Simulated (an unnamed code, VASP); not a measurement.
# WS2: VASP beside the unnamed code

One calculation is typed for both programs; each brings its own data sets. How far apart do they land? The cell is taken from a series of runs on this material, whose earlier steps may have relaxed, scaled, displaced or heated it; both programs get it as it stands.

Main program and level: unnamed code; plane waves, with VASP 6.6.1 beside it; PBEsol.

## 1. Set-up

The cell holds 9 atoms: 3 W and 6 S. Its edges and angles: a = 5.448 Å, b = 5.448 Å, c = 29.504 Å, α = 90.0°, β = 90.0°, γ = 60.0°. It derives from WS2. Vacuum lies along c.

Coordinates:

```
W S
1.0
     4.71795    2.72391    0.00000
     0.00000    5.44782    0.00000
     0.00000    0.00000   29.50400
W S
3 6
Direct
  0.97880 0.99262 0.33894
  0.36191 0.31213 0.33894
  0.65929 0.69525 0.33894
  0.00000 0.33333 0.39033
  0.33333 0.66667 0.39187
  0.66667 0.00000 0.39629
  0.32646 0.00177 0.28505
  0.66844 0.33843 0.28505
  0.00510 0.65980 0.28505
```

## 2. VASP: single point, PBEsol, pair 1

A single point takes one fixed geometry, so differences don't come from the geometry; what else differs is listed under the comparison.

Lines of VASP's logs that name or quote its potential files are left out.

The input, INCAR:

```
SYSTEM = WS2
PREC = Accurate
ENCUT = 520
EDIFF = 1E-06
NELM = 120
ISMEAR = 1
SIGMA = 0.2
LREAL = .FALSE.
ALGO = Normal
GGA = PS
NBANDS = 36
LASPH = .TRUE.
LORBIT = 11
LWAVE = .FALSE.
LCHARG = .FALSE.
ISIF = 2
LDIPOL = .TRUE.
IDIPOL = 3
DIPOL = 0.5 0.5 0.339
LVHAR = .TRUE.
GGA_COMPAT = .FALSE.
EFERMI = MIDGAP
NELMDL = -8
KPAR = 2
```

The input, POSCAR:

```
WS2
1.0
    4.7179496554      2.7239095036      0.0000000000
    0.0000000000      5.4478190071      0.0000000000
    0.0000000000      0.0000000000     29.5040000000
W S
3 6
Direct
    0.9787977918      0.9926215707      0.3389370933
    0.3619128421      0.3121327720      0.3389370933
    0.6592865905      0.6952478223      0.3389370933
    0.9999990748      0.3333340550      0.3903299174
    0.3333324081      0.6666673883      0.3918682902
    0.6666657415      0.0000007217      0.3962875978
    0.3264622790      0.0017745128      0.2850455545
    0.6684395326      0.3384303930      0.2850455545
    0.0050954128      0.6597972592      0.2850455545
```

The input, KPOINTS:

```
Automatic mesh
0
Gamma
9 9 1
0 0 0
```

The projector-augmented-wave data sets are W and S (PBE family, release 64).

On the command line:

```bash
$ mpirun -np 2 vasp_std
```

Numbers of over 12 decimals in the logs are rounded to 6 here.

What it wrote:

```text
[banner, memory and clock lines left out]
running    2 mpi-ranks, on    1 nodes
 distrk:  each k-point on    1 cores,    2 groups
 distr:  one band on    1 cores,    1 groups

 POSCAR found type information on POSCAR W S
 POSCAR found :  2 types and       9 ions
|                                                                             |
|               ----> ADVICE to this user running VASP <----                  |
|                                                                             |
|     You enforced a specific xc type in the INCAR file but a different       |
|     [... a line on the potential file left out ...]
|     I HOPE YOU KNOW WHAT YOU ARE DOING!                                     |
|                                                                             |

 LDA part: xc-table for (Slater+PW92), standard interpolation
 POSCAR, INCAR and KPOINTS ok, starting setup
 FFT: planning ... GRIDC
 FFT: planning ... GRID_SOFT
 FFT: planning ... GRID
 WAVECAR not read
 entering main loop
       N       E                     dE             d eps       ncg     rms          rms(c)
DAV:   1     0.455444923498E+03    0.45544E+03   -0.17349E+04  1080   0.108E+03
DAV:   2     0.695049504190E+01   -0.44849E+03   -0.43189E+03  1736   0.212E+02
DAV:   3    -0.750497252795E+02   -0.82000E+02   -0.81468E+02  1328   0.102E+02
DAV:   4    -0.777430101295E+02   -0.26933E+01   -0.26751E+01  1504   0.234E+01
DAV:   5    -0.778102401554E+02   -0.67230E-01   -0.67038E-01  1632   0.317E+00
DAV:   6    -0.778115185194E+02   -0.12784E-02   -0.12771E-02  1560   0.470E-01
DAV:   7    -0.778126460260E+02   -0.11275E-02   -0.51395E-04  1656   0.723E-02
DAV:   8    -0.778115710563E+02    0.10750E-02   -0.11247E-05  1368   0.992E-03    0.487E+01
DAV:   9    -0.742854467759E+02    0.35261E+01   -0.15190E+01  1580   0.166E+01    0.223E+01
DAV:  10    -0.738783599879E+02    0.40709E+00   -0.73418E+00  1476   0.125E+01    0.113E+01
DAV:  11    -0.735146245611E+02    0.36374E+00   -0.11132E+00  1488   0.555E+00    0.179E+00
DAV:  12    -0.735070172105E+02    0.76074E-02   -0.17822E-01  1568   0.186E+00    0.729E-01
DAV:  13    -0.735019984780E+02    0.50187E-02   -0.31519E-02  1540   0.873E-01    0.687E-01
DAV:  14    -0.735011122467E+02    0.88623E-03   -0.62924E-03  1552   0.384E-01    0.142E-01
[...]
DAV:  24    -0.735016795436E+02   -0.82029E-05   -0.15733E-07   720   0.193E-03    0.218E-03
DAV:  25    -0.735017087044E+02   -0.29161E-04   -0.10593E-06  1004   0.313E-03    0.285E-03
DAV:  26    -0.735017135816E+02   -0.48772E-05   -0.16117E-07   880   0.164E-03    0.181E-03
DAV:  27    -0.735017204245E+02   -0.68429E-05   -0.11440E-07   720   0.117E-03    0.104E-03
DAV:  28    -0.735017272325E+02   -0.68080E-05   -0.23325E-07   856   0.105E-03    0.693E-04
DAV:  29    -0.735017293066E+02   -0.20741E-05   -0.36667E-08   720   0.509E-04    0.594E-04
DAV:  30    -0.735017306760E+02   -0.13694E-05   -0.28694E-08   704   0.634E-04    0.418E-04
DAV:  31    -0.735017315110E+02   -0.83495E-06   -0.24190E-08   708   0.458E-04
   1 F= -.73501732E+02 E0= -.73507506E+02  d E =0.173237E-01
```

Parts of OUTCAR (step 2):

```text
ion  position               nearest neighbor table
   1  0.979  0.993  0.339-   9 2.36   6 2.38   8 2.40   5 2.43   4 2.44   7 2.49   2 2.91   3 2.91
                             2 3.22   3 3.22   3 3.32   2 3.32
   2  0.362  0.312  0.339-   8 2.36   6 2.38   7 2.40   5 2.43   4 2.44   9 2.49   3 2.91   1 2.91
                             1 3.22   3 3.22   3 3.32   1 3.32
   3  0.659  0.695  0.339-   7 2.36   6 2.38   9 2.40   5 2.43   4 2.44   8 2.49   2 2.91   1 2.91
                             2 3.22   1 3.22   1 3.32   2 3.32
   4  1.000  0.333  0.390-   3 2.44   1 2.44   2 2.44
   5  0.333  0.667  0.392-   2 2.43   1 2.43   3 2.43
   6  0.667  0.000  0.396-   1 2.38   2 2.38   3 2.38
   7  0.326  0.002  0.285-   3 2.36   2 2.40   1 2.49
   8  0.668  0.338  0.285-   2 2.36   1 2.40   3 2.49
   9  0.005  0.660  0.285-   1 2.36   3 2.40   2 2.49

  LATTYP: Found a hexagonal cell.
 ALAT       =     5.4478190071
 C/A-ratio  =     5.4157452664

 Subroutine GETGRP returns: Found  3 space group operations
 (whereof  1 operations were pure point group operations)

The static configuration has the point symmetry C_1 .
 The point group associated with its full space group is C_3 .

 Found     15 irreducible k-points:

   k-points           NKPTS =     15   k-points in BZ     NKDIM =     15   number of bands    NBANDS=     36

   dimension x,y,z NGX =    42 NGY =   42 NGZ =  224
   dimension x,y,z NGXF=    84 NGYF=   84 NGZF=  448

   ENCUT  =  520.0 eV  38.22 Ry    6.18 a.u.  10.13 10.13 54.86*2*pi/ulx,y,z

   NELECT =      54.0000    total number of electrons

 k-points in reciprocal lattice and weights: Automatic mesh
   0.00000000  0.00000000  0.00000000       0.012
   0.11111111  0.00000000  0.00000000       0.074
   0.22222222  0.00000000  0.00000000       0.074
   0.33333333  0.00000000  0.00000000       0.074
   0.44444444  0.00000000  0.00000000       0.074
   0.22222222  0.11111111  0.00000000       0.074
   0.33333333  0.11111111  0.00000000       0.074
   0.22222222 -0.11111111  0.00000000       0.074
   0.44444444  0.11111111  0.00000000       0.074
[...]
0.33333333 -0.22222222  0.00000000       0.074
  -0.33333333  0.33333333  0.00000000       0.025

 dipolmoment           0.000000      0.000000      0.014115 electrons x Angstroem

 average (electrostatic) potential at core
       1 -48.6600       2 -48.6600       3 -48.6600       4 -94.3911       5 -94.6260
       6 -94.8448       7 -94.7574       8 -94.7574       9 -94.7574

 E-fermi :  -2.4878

 k-point     1 :       0.0000    0.0000    0.0000
  band No.  band energies     occupation
    ...
     23      -3.7371      2.00000
     24      -3.2418      2.00000
     25      -3.2418      2.00000
     26      -2.8499      2.02804
     27      -2.8499      2.02804
     28      -2.3201      0.00158
     29      -2.0770     -0.01340
     30      -2.0770     -0.01340
     31      -1.3443     -0.00000
     32      -0.9087     -0.00000
    ...

 k-point     2 :       0.1111    0.0000    0.0000
  band No.  band energies     occupation
    ...
     23      -3.9026      2.00000
     24      -3.6442      2.00000
     25      -3.5494      2.00000
     26      -2.9299      2.00764
     27      -2.6950      2.05701
     28      -2.3052     -0.02714
     29      -2.1388     -0.03327
     30      -1.9899     -0.00243
     31      -1.1160     -0.00000
     32      -0.7352     -0.00000
    ...

 k-point     3 :       0.2222    0.0000    0.0000
  band No.  band energies     occupation
    ...
     23      -4.6986      2.00000
     24      -4.1734      2.00000
     25      -3.6474      2.00000
     26      -3.2915      2.00000
     27      -2.7321      2.07091
     28      -2.3498      0.08761
     29      -1.9664     -0.00142
     30      -1.8044     -0.00002
     31      -0.7865     -0.00000
     32      -0.3993     -0.00000
    ...

  Total        1.8951806      1.8951806     -2.2473100      0.0000000     -0.0000000      0.0000000
  in kB        4.0040944      4.0040944     -4.7480654      0.0000001     -0.0000000      0.0000000
  external PRESSURE =       1.0867078 kB  Pullay stress =       0.0000000 kB

  energy-cutoff  :      520.00
  volume of cell :      758.33
      direct lattice vectors                 reciprocal lattice vectors
     4.717949655  2.723909504  0.000000000     0.211956480  0.000000000  0.000000000
     0.000000000  5.447819007  0.000000000    -0.105978240  0.183559696  0.000000000
     0.000000000  0.000000000 29.504000000     0.000000000  0.000000000  0.033893709

 POSITION                                       TOTAL-FORCE (eV/Angst)
 -----------------------------------------------------------------------------------
      4.61792      8.07378     10.00000        -0.538248     -0.674763      0.183512
      1.70749      2.68626     10.00000         0.853486     -0.128755      0.183512
      3.11048      5.58342     10.00000        -0.315238      0.803518      0.183512
      4.71795      4.53985     11.51629        -0.000000      0.000000     -0.466074
      1.57265      4.53985     11.56168        -0.000000      0.000000     -0.249633
      3.14530      1.81594     11.69207        -0.000000      0.000000     -0.248342
      1.54023      0.89892      8.40998        -0.045850      0.046191      0.137837
      3.15366      3.66448      8.40998         0.062928      0.016612      0.137837
      0.02404      3.60834      8.40998        -0.017078     -0.062803      0.137837
 -----------------------------------------------------------------------------------
    total drift:                               -0.000000     -0.000000      0.000728

  FREE ENERGIE OF THE ION-ELECTRON SYSTEM (eV)
  ---------------------------------------------------
  free  energy   TOTEN  =       -73.5017315110 eV

  energy  without entropy=      -73.5190551693  energy(sigma->0) =      -73.50750606

 vacuum level on the upper side and lower side of the slab         2.446         2.347

 total charge
# of ion       s       p       d       tot
------------------------------------------
    1        0.575   0.722   4.269   5.566
    2        0.575   0.722   4.269   5.566
    3        0.575   0.722   4.269   5.566
    4        1.351   2.356   0.000   3.708
    5        1.355   2.339   0.000   3.694
    6        1.360   2.311   0.000   3.671
    7        1.356   2.333   0.000   3.690
    8        1.356   2.333   0.000   3.690
    9        1.356   2.333   0.000   3.690
--------------------------------------------------
tot          9.858  16.173  12.808  38.839

[... 3 further parts left out ...]
```

The gap is under twice the smearing width, so the edge states are partly filled and the run can't tell a small gap from a semimetal. Methfessel-Paxton smearing is not meant for a cell with a gap.

## 3. The unnamed code: single point, PBEsol, pair 1

The unnamed code runs on its PAW soft_1 files.

The same cell, functional, mesh and smearing now go to the unnamed code, which takes its cutoff from its data sets.

The input, input.yaml:

```yaml
crystal:
  lattice:
    - [4.7179496554, 2.7239095036, 0.0]
    - [0.0, 5.4478190071, 0.0]
    - [0.0, 0.0, 29.504]
  atoms:
    - { symbol: W, position: [-0.0212019993, -0.0073784042, 0.3389370947] }
    - { symbol: W, position: [0.3619133102, 0.3121323541, 0.338937088] }
    - { symbol: W, position: [0.6592866156, 0.6952475883, 0.3389370971] }
    - { symbol: S, position: [1.0000000199, 0.333333318, 0.3903299174] }
    - { symbol: S, position: [0.3333333659, 0.6666665528, 0.3918682902] }
    - { symbol: S, position: [0.6666666142, 1.0000001292, 0.3962875978] }
    - { symbol: S, position: [0.3264632214, 0.0017737356, 0.2850456032] }
    - { symbol: S, position: [0.6684405363, 0.3384295438, 0.2850456116] }
    - { symbol: S, position: [0.0050964271, 0.6597964714, 0.2850454486] }
  periodic: [true, true, false]
kpoints:
  mp_grid: { grid: [9, 9, 1] }
hamiltonian:
  xc: pbesol
  pseudopotentials: { kind: paw, paw: { folder: soft_1 }, xc_functional: pbe }
scf:
  occupations: { method: methfessel_paxton, width: 0.2 }
output:
  forces: true
  stress: true
  eigenvalues: true
  write_density: true
  write_potential: true
  elf: true
  volumetric_format: npy
```

On the command line:

```bash
$ dft run input.yaml --threads 4 --pin off --max-ram 16384MiB --backend cpu --events-out ev --progress --plain --runs-dir out
```

What it wrote:

```text
Warning: the atoms were moved onto the symmetric positions of the space group found under crystal.symmetry.tolerance 1.0e-5 (fractional; no operation is sought that the atoms, as they stand in a round, miss by more than twice it, and no atom is moved by as much as it), and the run uses the moved positions. Before a round's move an operation carried an atom to 6.21e-6 Å from where it should land, the largest such dist [...]
Engine: dft, aarch64-unknown-linux-gnu
Pseudopotentials: kind: paw
Pseudopotential: W, paw, valence charge 14, recommended cutoff 420 eV (normal), soft_1/W.paw
Pseudopotential: S, paw, valence charge 6, recommended cutoff 420 eV (normal), soft_1/S.paw
Functional definition: PBEsol
  exchange = pbesol_x
  correlation = pbesol_c
Crystal: 9 atoms, lattice volume = 758.328 Å³
Basis set: ecut = 420 eV, 14757 PW (Γ), exchange–correlation on 80×80×400 points (8 copies of the dense FFT grid, shifted against one another)
Bands: 48, of which v1, the nominal top of the filled ones, is band 39 counted from 1 (38 counted from 0)
Symmetry: 3 space group operations
Space group: P3 (ITA 143), of the structure as read, at distance tolerance 9.1e-5 Å
k-points: 15 of 81 (time reversal used)
Non-local potential: W, projectors of the file, l = 0: 3, l = 1: 2, l = 2: 2, l = 3: 1
Non-local potential: S, projectors of the file, l = 0: 2, l = 1: 2, l = 2: 1
PAW form: soft (Blöchl's): semilocal exchange-correlation on the pseudo side does not see the compensation charge
PAW frozen core: W, regenerated for the run's functional, and the local potential with it (the file was generated under x = pbe(κ = 0.804, μ = 0.219515), c = pbe(β = 0.066725))
PAW frozen core: S, regenerated for the run's functional, and the local potential with it (the file was generated under x = pbe(κ = 0.804, μ = 0.219515), c = pbe(β = 0.066725))
PAW one-centre angular grid: W, 590 points (default); XC on 64 Gauss nodes
PAW one-centre angular grid: S, 110 points (default); XC on 64 Gauss nodes
Initial density: superposition of atomic densities (neutral atoms: chi_scale 0, normalization atom)
Initial wavefunctions: pseudopotential atomic-orbital guess
Functional: x = pbesol(κ = 0.804, μ = 0.123457), c = pbesol(β = 0.046)
SCF iter   1: F=—  HF=-36089.233614 eV  |F-HF|=—  |Δ(HF+E_count)|=         —  Δρ=2.16e-2  dr2=4.16e0  ethr=3.10e-3  ⟨swp⟩=17.5  Hψ=5552  notcnv=0
preconditioner: auto → Resta (q_TF=auto, 1.868 Å⁻¹)  ε∞=2.4  [insulator: Δε(μ)=0.529 eV  Ē_g=8.388 eV  σ=0.200 eV  W_gap=1.06  n_scr=94 (ndim 8)  ℏωp=9.9 eV  f_vac=0.755  D(μ)=-0.22/eV (n_scr^D=0)  ε∞_Penn≈2.4  vacuum switching on, ρ_ref=5.1e-3 e/Å³]
SCF iter   2: F=—  HF=-36087.967876 eV  |F-HF|=—  |Δ(HF+E_count)|=    1.27e0  S|Δr|=    0.00e0  Δρ=8.65e-3  dr2=9.15e-1  ethr=3.10e-3  ⟨swp⟩=3.6  Hψ=1798  notcnv=0  defer=25
preconditioner: auto → LDOS  [insulator: Δε(μ)=0.372 eV  Ē_g=8.073 eV  σ=0.200 eV  W_gap=0.95  n_scr=94 (ndim 8)  ℏωp=9.9 eV  f_vac=0.755  D(μ)=0.61/eV (n_scr^D=2)  ε∞_Penn≈2.5  β→1.0]
SCF iter   3: F=—  HF=-36088.286661 eV  |F-HF|=—  |Δ(HF+E_count)|=   3.19e-1  S|Δr|=    0.00e0  Δρ=9.03e-3  dr2=3.73e0  ethr=1.17e-3  ⟨swp⟩=6.2  Hψ=2047  notcnv=0  defer=25  recentre
SCF iter   4: F=—  HF=-36087.790206 eV  |F-HF|=—  |Δ(HF+E_count)|=   4.96e-1  S|Δr|=    0.00e0  Δρ=1.53e-3  dr2=3.13e-2  ethr=1.17e-3  ⟨swp⟩=4.5  Hψ=1641  notcnv=0  defer=24
SCF iter   5: F=—  HF=-36087.793174 eV  |F-HF|=—  |Δ(HF+E_count)|=   2.97e-3  S|Δr|=    0.00e0  Δρ=7.69e-4  dr2=3.43e-2  ethr=4.01e-5  ⟨swp⟩=3.6  Hψ=1736  notcnv=0  defer=24
SCF iter   6: F=—  HF=-36087.789623 eV  |F-HF|=—  |Δ(HF+E_count)|=   3.55e-3  S|Δr|=    0.00e0  Δρ=2.36e-4  dr2=1.15e-3  ethr=4.01e-5  ⟨swp⟩=2.2  Hψ=953  notcnv=0  defer=24
SCF iter   7: F=—  HF=-36087.789643 eV  |F-HF|=—  |Δ(HF+E_count)|=   2.09e-5  S|Δr|=    0.00e0  Δρ=8.30e-5  dr2=7.98e-5  ethr=1.47e-6  ⟨swp⟩=3.5  Hψ=1656  notcnv=0  defer=24
SCF iter   8: F=—  HF=-36087.789699 eV  |F-HF|=—  |Δ(HF+E_count)|=   5.57e-5  S|Δr|=    0.00e0  Δρ=3.03e-5  dr2=1.57e-5  ethr=1.02e-7  ⟨swp⟩=3.5  Hψ=1810  notcnv=0  defer=24
SCF iter   9: F=—  HF=-36087.789698 eV  |F-HF|=—  |Δ(HF+E_count)|=   1.59e-6  S|Δr|=    0.00e0  Δρ=1.01e-5  dr2=4.88e-7  ethr=2.02e-8  ⟨swp⟩=2.9  Hψ=1300  notcnv=0  defer=24
SCF iter  10: F=-36087.789698 eV  HF=-36087.789698 eV  |F-HF|=5.97e-8  |Δ(HF+E_count)|=   2.80e-7  S|Δr|=    0.00e0  Δρ=3.86e-6  dr2=8.92e-8  ethr=1.28e-10  ⟨swp⟩=34.3  Hψ=10293  notcnv=0
SCF 1 converged in 10 iterations: F = -36087.789698 eV  dr2 = 8.92e-8
  greatest PAW one-centre occupation: 0.999 electrons in one spin orbital (limit 2), on the W atom at site 2 (counted from 0), in its partial waves of l = 0
SCF converged after 10 iterations
Stability not checked: this state was not tested for a lower state beside it, because cold or Methfessel-Paxton smearing, or corrected tetrahedra, fill the levels in a way that the test cannot read (fill_not_monotonic; see scf.lower_state_search)
Free energy (F): -36087.789698 eV
Harris-Foulkes:  -36087.789698 eV  (|F-HF|=5.97e-8)
Internal energy: -36087.807217 eV  (E = F + TS)
E sigma→0 (E₀):  -36087.794078 eV
Entropy (-TS):   0.017519 eV (1.947 meV/atom)
Fermi energy:    -4.901373 eV
Step filling:    the computed levels leave a gap of 0.3387 eV = 1.7 smearing widths at the electron count; against every level under it full and every level over it empty, smearing changes F+E_penalty+E_count by +6.562 meV and its σ→0 estimate by +2.183 meV
--- Per-component energies (eV) ---
  E_band       = -1866.573551
  E_kinetic    = 1904.415510
  E_local      = -131595.714349  (includes V_loc(G=0)·N_el)
  E_nonlocal   = 140.971212
  E_hartree    = 64712.605054
  E_xc         = -1327.084049
  E_vxc        = -1190.539492  (∫ρ·V_xc dr)
  E_paw        = -28907.273580  (= ΣΔE_a)
  E_vpaw       = -550.890531  (= ΣTr[D̂ρ^β])
  E_aug_tail   = 0.000459  (compensation charges beyond the density's cutoff)
  E_ewald      = 58983.235257
  E_core_change = 1.037270  (= ΣΔE_core)
  E_smearing   = 0.017519  (= −TS)
  E_closure    = -0.000000  (closes the sum)
  Σ components = -36087.789698   (vs F -36087.789698, Δ=0.00e0)
--- Forces (eV/Å), atoms counted from 1 ---
  atom   1  W     -0.53916883    -0.66618816     0.18030516
  atom   2  W      0.84652029    -0.13383983     0.18030516
  atom   3  W     -0.30735145     0.80002799     0.18030516
  atom   4  S      0.00000000     0.00000000    -0.44946368
  atom   5  S     -0.00000000     0.00000000    -0.23244896
  atom   6  S     -0.00000000    -0.00000000    -0.22396683
  atom   7  S     -0.03883332     0.04551908     0.12164944
  atom   8  S      0.05883734     0.01087111     0.12164944
  atom   9  S     -0.02000402    -0.05639018     0.12164944
  max |Σ_I F_I| component: 1.57e-5 eV/Å
--- 2D stress c σ (N/m, compression-positive) ---
        1.533882       0.000000       0.000000
       -0.000000       1.533882       0.000000
        0.000000       0.000000       0.000000
  P = ½ c Tr σ = 1.5339 N/m
--- Band table (eV; the first three rows and the last of 15) ---
  k-point 0: bands = [... 35 lower, -5.6504, -5.6504, -5.2949, -5.2949, -4.7284, -4.4867, -4.4867, -3.7551, ... 5 higher]
  k-point 1: bands = [... 35 lower, -6.0663, -5.9674, -5.3528, -5.1237, -4.7166, -4.5561, -4.4041, -3.5250, ... 5 higher]
  k-point 2: bands = [... 35 lower, -6.5997, -6.0614, -5.7079, -5.1527, -4.7625, -4.3856, -4.2222, -3.1912, ... 5 higher]
  k-point 14: bands = [... 35 lower, -7.0156, -6.7355, -6.7204, -6.6625, -4.2485, -3.8544, -3.8196, -3.0804, ... 5 higher]
  ° read free of the cell's end (the report's vacuum.weakly_bound_levels)
```

The job ended after 25 s (4 threads of Arm Neoverse V1, shared host; peak memory 1.4 GiB).

[end of part 1 of 2]

[Lines on the potential files, build, host, timing and source positions are cut from VASP's logs without a mark.]

[Logs are printed without paths, hosts, clocks, repeated set-up lines and the standing remarks that a program may print on its own settings, such as how far it seeks lower states.]

[Hosts, paths, dates, database ids (printed as entryN), source tags and the programs' standing remarks are cut or masked in the printed files.]

[VASP runs that did not converge can be left out without a line of their own.]
